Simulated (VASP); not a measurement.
All values below come from PBEsol GGA, VASP's PBE PAW potentials (set 64) (plane waves; VASP).

Gaps are without spin-orbit coupling.

The volume per atom comes out as 11.86 Å³/atom, the band gap (over mesh and band path) is 0.68 eV and the smallest direct gap (over mesh and band path) comes out as 0.68 eV. The Hill bulk modulus is 145 GPa and the Hill shear modulus is 40.5 GPa.

Which relaxed crystal gives these values?
(A) N, P4_2/mnm (136)
(B) HgO, P3_121 (152)
(C) ZnO, P6_3mc (186)
(D) Zn2SeS, R3m (160)

C, ZnO, P6_3mc (186)
